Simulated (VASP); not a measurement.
# PaGe3 (Pm-3m) in VASP: a series of runs, part 2 of 2

VASP 6.6.1.

## (4) Single point, PBEsol, collinear spin (18.33 Å³/atom)

This run uses another cell than the first one, of 18.33 Å³/atom.

Input file INCAR:

```
PREC = Accurate ; ENCUT = 520
EDIFF = 1E-6 ; ISMEAR = 0
SIGMA = 0.05 ; LREAL = F
LASPH = T ; NELM = 150
ALGO = Normal ; ISIF = 2
LWAVE = F ; LCHARG = F
ISPIN = 2 ; MAGMOM = 0.05 0 0 0
LORBIT = 11 ; LMAXMIX = 6
GGA = PS ; NBANDS = 40
```

Input file KPOINTS:

```
regular mesh
0
Gamma
  8 8 8
```

Input file POSCAR:

```
PaGe3
1.0
    4.1851697362      0.0000000000      0.0000000000
    0.0000000000      4.1851697362      0.0000000000
    0.0000000000      0.0000000000      4.1851697362
Pa Ge
1 3
Direct
    0.0000000000      0.0000000000      0.0000000000
    0.0000000000      0.5000000000      0.5000000000
    0.5000000000      0.5000000000      0.0000000000
    0.5000000000      0.0000000000      0.5000000000
```

Potentials or basis: VASP PAW PBE potentials, release 64 (Pa, Ge_d).

The run is started by

```
cat potpaw_PBE.64/Pa/POTCAR potpaw_PBE.64/Ge_d/POTCAR > POTCAR
mpirun -np 1 vasp_std > vasp.out
```

OUTCAR:

```text
PREC = Accurate
   ENCUT = 520
   EDIFF = 1E-6
   ISMEAR = 0
   LREAL = F
   LASPH = T
   NELM = 150
   ISIF = 2
   ISPIN = 2
   LORBIT = 11
   GGA = PS

 ion  position               nearest neighbor table
   1  0.000  0.000  0.000-   2 2.96   3 2.96   4 2.96   2 2.96   4 2.96   2 2.96   3 2.96   2 2.96
                             3 2.96   4 2.96   4 2.96   3 2.96
   2  0.000  0.500  0.500-   1 2.96   1 2.96   1 2.96   1 2.96
   3  0.500  0.500  0.000-   1 2.96   1 2.96   1 2.96   1 2.96
   4  0.500  0.000  0.500-   1 2.96   1 2.96   1 2.96   1 2.96

  LATTYP: Found a simple cubic cell.
 ALAT       =     4.1851697362

  Lattice vectors:

 A1 = (   4.1851697362,   0.0000000000,   0.0000000000)
 A2 = (   0.0000000000,   4.1851697362,   0.0000000000)
 A3 = (   0.0000000000,   0.0000000000,   4.1851697362)

Analysis of symmetry for initial positions (statically):
=====================================================================
 Subroutine PRICEL returns:
 Original cell was already a primitive cell.

 Routine SETGRP: Setting up the symmetry group for a
 simple cubic supercell.

 Subroutine GETGRP returns: Found 48 space group operations
 (whereof 48 operations were pure point group operations)
 out of a pool of 48 trial point group operations.

The static configuration has the point symmetry O_h .

Analysis of symmetry for dynamics (positions and initial velocities):
=====================================================================
 Subroutine PRICEL returns:
 Original cell was already a primitive cell.

 Routine SETGRP: Setting up the symmetry group for a
 simple cubic supercell.

 Subroutine GETGRP returns: Found 48 space group operations
 (whereof 48 operations were pure point group operations)
 out of a pool of 48 trial point group operations.

The dynamic configuration has the point symmetry O_h .

[... 167 lines left out ...]
 E-fermi :   9.8092     XC(G=0): -12.2364

 val. band max:        9.8001072593   @ k =   0.5000   0.5000   0.1250
 cond. band min:       9.8149863065   @ k =   0.5000   0.0000   0.0000
 fundamental gap:      0.0148790472
 Fermi energy:         9.8092007343

 spin component 1

 k-point     1 :       0.0000    0.0000    0.0000
  band No.  band energies     occupation
      1     -31.9746      1.00000
      2     -14.6377      1.00000
      3     -14.6194      1.00000
      4     -14.6194      1.00000
      5     -14.6194      1.00000
      6     -14.5391      1.00000
[... 997 lines left out ...]
     38      14.5140      0.00000
     39      15.4406      0.00000

 [... further k-points ...]

 spin component 2

 k-point     1 :       0.0000    0.0000    0.0000
  band No.  band energies     occupation
      1     -31.9748      1.00000
      2     -14.6377      1.00000
      3     -14.6194      1.00000
      4     -14.6194      1.00000
      5     -14.6194      1.00000
      6     -14.5391      1.00000
[... 997 lines left out ...]
     38      14.5140      0.00000
     39      15.4407      0.00000

 [... further k-points ...]

 [bands above 39 left out]

------------------------ aborting loop because EDIFF is reached ----------------------------------------

  FORCE on cell =-STRESS in cart. coord.  units (eV):
  Direction    XX          YY          ZZ          XY          YZ          ZX
  --------------------------------------------------------------------------------------
  -------------------------------------------------------------------------------------
  Total        1.2489342      1.2489342      1.2489342     -0.0000000     -0.0000000     -0.0000000
  in kB       27.2967474     27.2967474     27.2967474     -0.0000000     -0.0000000     -0.0000000
  external PRESSURE =      27.2967474 kB  Pullay stress =       0.0000000 kB

 VOLUME and BASIS-vectors are now :
 -----------------------------------------------------------------------------
  energy-cutoff  :      520.00
  volume of cell :       73.31
      direct lattice vectors                 reciprocal lattice vectors
     4.185169736  0.000000000  0.000000000     0.238938935  0.000000000  0.000000000
     0.000000000  4.185169736  0.000000000     0.000000000  0.238938935  0.000000000
     0.000000000  0.000000000  4.185169736     0.000000000  0.000000000  0.238938935

 POSITION                                       TOTAL-FORCE (eV/Angst)
 -----------------------------------------------------------------------------------
      0.00000      0.00000      0.00000         0.000000      0.000000      0.000000
      0.00000      2.09258      2.09258         0.000000      0.000000      0.000000
      2.09258      2.09258      0.00000         0.000000      0.000000      0.000000
      2.09258      0.00000      2.09258         0.000000      0.000000      0.000000
 -----------------------------------------------------------------------------------
    total drift:                                0.000000     -0.000000     -0.000000

  FREE ENERGIE OF THE ION-ELECTRON SYSTEM (eV)
  ---------------------------------------------------
  free  energy   TOTEN  =       -27.1340814222 eV

  energy  without entropy=      -27.1322661032  energy(sigma->0) =      -27.13317376

 total charge

# of ion       s       p       d       f       tot
--------------------------------------------------
    1        2.140   5.913   1.332   1.488  10.873
    2        1.185   1.163  10.037   0.000  12.386
    3        1.185   1.163  10.037   0.000  12.386
    4        1.185   1.163  10.037   0.000  12.386
--------------------------------------------------
tot          5.694   9.403  31.444   1.488  48.030

 magnetization (x)

# of ion       s       p       d       f       tot
--------------------------------------------------
    1       -0.000  -0.000   0.000   0.000   0.000
    2       -0.000  -0.000  -0.000   0.000  -0.000
    3       -0.000  -0.000  -0.000   0.000  -0.000
    4       -0.000  -0.000  -0.000   0.000  -0.000
--------------------------------------------------
tot         -0.000  -0.000   0.000   0.000   0.000
```

Wall time 72 s (1 thread of AMD EPYC 9R45 (Zen 5), shared host); peak memory 0.28 GiB.

Results:

```
Free energy                                           : -27.1341 eV
Pressure                                              : 2.7 GPa
Net moment                                            : 0.00 μB per cell
Valence electrons inside the program's atomic spheres : Pa 10.87; Ge 12.39
```

Levels at points of the mesh, in eV from the Fermi level:
Spin up:
```tsv
k point	band 25	band 26	band 27	band 28	band 29	band 30	band 31	band 32
(0.00, 0.00, 0.00)	-3.05	-0.51	-0.51	-0.51	1.29	1.63	1.63	1.63
(0.50, 0.00, 0.00)	-3.31	-0.82	-0.82	0.01	0.61	1.08	1.43	1.43
(0.50, 0.50, 0.00)	-2.47	-1.02	-0.97	-0.27	-0.27	1.10	1.10	1.33
(0.50, 0.50, 0.50)	-2.49	-2.49	0.89	0.89	0.89	1.26	1.26	1.26
```
Spin down:
```
           k point  band 25  band 26  band 27  band 28  band 29  band 30  band 31  band 32
(0.00, 0.00, 0.00)    -3.05    -0.51    -0.51    -0.51     1.29     1.63     1.63     1.63
(0.50, 0.00, 0.00)    -3.31    -0.82    -0.82     0.01     0.61     1.08     1.43     1.43
(0.50, 0.50, 0.00)    -2.47    -1.02    -0.97    -0.27    -0.27     1.10     1.10     1.33
(0.50, 0.50, 0.50)    -2.49    -2.49     0.89     0.89     0.89     1.26     1.26     1.26
```

Caveat: the PAW data sets were made with another functional, which shifts forces and pressure a little; spin-orbit coupling is left out, which moves the levels of the heavy elements.

## (5) Overview

```tsv
cell	gap on the mesh (eV)	pressure (GPa)	moment (μB)
a = 4.408 Å, 4 atoms	none	-11.7	0.00
a = 4.213 Å, 4 atoms	none	0.1	0.00
a = 4.185 Å, 4 atoms	none	2.7	0.00
```

Alike in all rows: task single point; level PBEsol; potentials or basis VASP PAW PBE potentials, release 64 (Pa, Ge_d); spin collinear; k mesh 8 × 8 × 8; cutoff (eV) 520; smearing gaussian 0.05 eV.

Caveats: the PAW data sets were made with another functional, which shifts forces and pressure a little; spin-orbit coupling is left out, which moves the levels of the heavy elements; the cell stands under tension (at least some runs).

Total energies depend on the potentials used, so only differences within one code and one set of settings carry meaning.

The gap in the log of VASP goes by the Fermi energy; the results here count the filled bands.